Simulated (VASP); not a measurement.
# LaS2 in VASP: a series of runs, part 3 of 3

VASP 6.6.1. The steps go on from the part before.

### Step 7. Single point, PBEsol (atom 2 (S) moved 0.08 Å along y)

INCAR reads:

```
  PREC = Accurate
  ENCUT = 520
  EDIFF = 1E-6
  ISMEAR = 0
  SIGMA = 0.05
  LREAL = F
  LASPH = T
  NELM = 60
  ALGO = Normal
  ISIF = 2
  LWAVE = F
  LCHARG = F
  GGA = PS
  NBANDS = 18
```

KPOINTS reads:

```
regular mesh
0
Gamma
  8 8 8
```

POSCAR reads:

```
LaS2
1.0
    0.0000000000      3.3655413313      3.3655413313
    3.3655413313      0.0000000000      3.3655413313
    3.3655413313      3.3655413313      0.0000000000
La S
1 2
Direct
    0.0000000000      0.0000000000      0.0000000000
    0.2618851608      0.2381148392      0.2618851608
    0.7500000000      0.7500000000      0.7500000000
```

Potentials or basis: VASP PAW PBE potentials, release 64 (La, S).

On the command line:

```console
$ cat potpaw_PBE.64/La/POTCAR potpaw_PBE.64/S/POTCAR > POTCAR
$ mpirun -np 1 vasp_std > vasp.out
```

OUTCAR:

```text
PREC = Accurate
   ENCUT = 520
   EDIFF = 1E-6
   ISMEAR = 0
   LREAL = F
   LASPH = T
   NELM = 60
   ISIF = 2
   GGA = PS

 ion  position               nearest neighbor table
   1  0.000  0.000  0.000-   2 2.87   2 2.87   3 2.91   3 2.91   3 2.91   3 2.91   2 2.96   2 2.96

   2  0.262  0.238  0.262-   1 2.87   1 2.87   1 2.96   1 2.96
   3  0.750  0.750  0.750-   1 2.91   1 2.91   1 2.91   1 2.91

  LATTYP: Found a face centered cubic cell.
 ALAT       =     6.7310826626

  Lattice vectors:

 A1 = (   0.0000000000,   3.3655413313,   3.3655413313)
 A2 = (   3.3655413313,   0.0000000000,   3.3655413313)
 A3 = (   3.3655413313,   3.3655413313,   0.0000000000)

Analysis of symmetry for initial positions (statically):
=====================================================================
 Subroutine PRICEL returns:
 Original cell was already a primitive cell.

 Routine SETGRP: Setting up the symmetry group for a
 face centered cubic supercell.

 Subroutine GETGRP returns: Found  4 space group operations
 (whereof  4 operations were pure point group operations)
 out of a pool of 48 trial point group operations.

The static configuration has the point symmetry C_2v.

Analysis of symmetry for dynamics (positions and initial velocities):
=====================================================================
 Subroutine PRICEL returns:
 Original cell was already a primitive cell.

 Routine SETGRP: Setting up the symmetry group for a
 face centered cubic supercell.

 Subroutine GETGRP returns: Found  4 space group operations
 (whereof  4 operations were pure point group operations)
 out of a pool of 48 trial point group operations.

The dynamic configuration has the point symmetry C_2v.

 Subroutine INISYM returns: Found  4 space group operations
 (whereof  4 operations are pure point group operations),
[... 114 lines left out ...]
   EFERMI_NEDOS =   21; number of points for ismear=-14 and -15
   IALGO  =     38    algorithm
   IMIX   =      4    mixing-type and parameters
     AMIX     =   0.40;   BMIX     =  1.00
     AMIX_MAG =   1.60;   BMIX_MAG =  1.00
  volume/ion in A,a.u.               =      25.41       171.50
  Fermi-wavevector in a.u.,A,eV,Ry     =   1.097958  2.074840 16.401993  1.205512
  Thomas-Fermi vector in A             =   2.234327
   LORBIT       =      0    0 simple, 1 ext, 2 COOP (PROOUT), +10 PAW based schemes
   GGA     = PS    functional components
   LHFCALC =     F    Hartree Fock is set to
   AEXX    =    0.0000 exact exchange contribution
   IVDW    =     0    specifies the selected vdW correction
   LEPSILON=     F    determine dielectric tensor
   LRPA    =     F    only Hartree local field effects (RPA)
 non-spin polarized calculation
 Gauss-broadening in eV      SIGMA  =   0.05
  energy-cutoff  :      520.00
  volume of cell :       76.24
 maximum number of plane-waves:      2085
   NGX = 17   NGY = 17   NGZ = 17

 number of electron      23.0000000 magnetization

 Free energy of the ion-electron system (eV)
  ---------------------------------------------------
  ext. energy  EPLUGINS =         0.00000000
  ---------------------------------------------------
  free energy    TOTEN  =       -18.71587518 eV

  energy without entropy =      -18.70873492  energy(sigma->0) =      -18.71230505

 E-fermi :   4.7829     XC(G=0):  -9.5995

 val. band max:        4.7805745913   @ k =   0.0000  -0.3750   0.2500
 cond. band min:       4.7912063639   @ k =   0.5000   0.2500   0.3750
 fundamental gap:      0.0106317727
 Fermi energy:         4.7829462087

 k-point     1 :       0.0000    0.0000    0.0000
  band No.  band energies     occupation
      1     -26.2513      2.00000
      2     -10.0185      2.00000
      3     -10.0005      2.00000
      4      -9.9840      2.00000
      5      -7.1598      2.00000
      6      -5.4213      2.00000
[... 481 lines left out ...]
      5      -6.2892      2.00000
      6      -5.5697      2.00000
[... 10 lines left out ...]
     17       8.6826      0.00000
     18       8.7493      0.00000

 [... further k-points ...]

------------------------ aborting loop because EDIFF is reached ----------------------------------------

  FORCE on cell =-STRESS in cart. coord.  units (eV):
  Direction    XX          YY          ZZ          XY          YZ          ZX
  --------------------------------------------------------------------------------------
  -------------------------------------------------------------------------------------
  Total        0.0345719     -0.0674549      0.0345719      0.0000000      0.0000000     -0.3884091
  in kB        0.7265067     -1.4175208      0.7265067      0.0000000      0.0000000     -8.1621615
  external PRESSURE =       0.0118309 kB  Pullay stress =       0.0000000 kB

 VOLUME and BASIS-vectors are now :
 -----------------------------------------------------------------------------
  energy-cutoff  :      520.00
  volume of cell :       76.24
      direct lattice vectors                 reciprocal lattice vectors
     0.000000000  3.365541331  3.365541331    -0.148564510  0.148564510  0.148564510
     3.365541331  0.000000000  3.365541331     0.148564510 -0.148564510  0.148564510
     3.365541331  3.365541331  0.000000000     0.148564510  0.148564510 -0.148564510

 POSITION                                       TOTAL-FORCE (eV/Angst)
 -----------------------------------------------------------------------------------
      0.00000      0.00000      0.00000        -0.000000      0.132158     -0.000000
      1.68277      1.76277      1.68277         0.000000     -0.278684      0.000000
      5.04831      5.04831      5.04831         0.000000      0.146526      0.000000
 -----------------------------------------------------------------------------------
    total drift:                               -0.000001     -0.000272     -0.000001

  FREE ENERGIE OF THE ION-ELECTRON SYSTEM (eV)
  ---------------------------------------------------
  free  energy   TOTEN  =       -18.7158751777 eV

  energy  without entropy=      -18.7087349217  energy(sigma->0) =      -18.71230505
```

Wall time 4.3 min (1 thread of Intel Xeon 8259CL, shared host); peak memory 0.31 GiB.

What came out:

| Item | Value |
| --- | --- |
| Free energy | -18.7159 eV |
| Pressure | 0.0 GPa |
| Largest force | 0.279 eV/Å |
| Band gap on the k mesh | zero (an odd number of electrons rules out a gap without spin polarisation) |

Forces in eV/Å, atoms in the order of the input:
```
La   0.000  0.132  0.000
S    0.000 -0.279  0.000
S    0.000  0.147  0.000
```

Levels at points of the mesh, in eV from the Fermi level:
```tsv
k point	band 8	band 9	band 10	band 11	band 12	band 13	band 14	band 15	band 16	band 17
(0.00, 0.00, 0.00)	-3.21	-3.15	0.01	0.07	0.12	3.06	3.07	3.93	3.94	3.94
(0.50, 0.00, 0.00)	-2.34	-1.48	-1.34	-0.97	-0.87	3.49	3.79	3.80	3.82	3.94
(0.00, 0.50, 0.00)	-2.47	-1.41	-1.38	-0.85	-0.74	3.51	3.78	3.79	3.82	3.92
(0.50, 0.50, 0.00)	-1.93	-1.91	-0.42	-0.39	0.43	3.27	3.51	3.77	3.77	3.93
(0.50, 0.00, 0.50)	-1.95	-1.87	-0.50	-0.30	0.43	3.26	3.51	3.76	3.77	3.93
```

Caveat: the cell differs from its parent crystal (atom 2 (S) moved 0.08 Å along y); the PAW data sets were made with another functional, which shifts forces and pressure a little; spin-orbit coupling is left out, which moves the levels of the heavy elements.

### Step 8. Summary

```csv
cell,gap on the mesh (eV),pressure (GPa)
"a = 4.791 Å, angles 60.0°, 3 atoms, atomic positions A",none,-1.3
"a = 4.815 Å, angles 60.0°, 3 atoms, atomic positions A",none,-2.2
"a = 4.822 Å, angles 60.0°, 3 atoms, atomic positions A",none,-2.5
"a = 4.852 Å, angles 60.0°, 3 atoms, atomic positions A",none,-3.5
"a = 4.783, b = 4.783, c = 4.760 Å, angles 60.2, 60.2, 59.7°, 3 atoms, atomic positions A",none,-0.7
"a = 4.760 Å, angles 60.0°, 3 atoms, atomic positions B",none,0.0
```

Alike in all rows: task single point; level PBEsol; potentials or basis VASP PAW PBE potentials, release 64 (La, S); no spin polarisation; k mesh 8 × 8 × 8; cutoff (eV) 520; smearing gaussian 0.05 eV.

Caveats: the PAW data sets were made with another functional, which shifts forces and pressure a little; spin-orbit coupling is left out, which moves the levels of the heavy elements; the cell stands under tension (at least some runs).

Absolute energies hang on the potentials; compare differences alone.
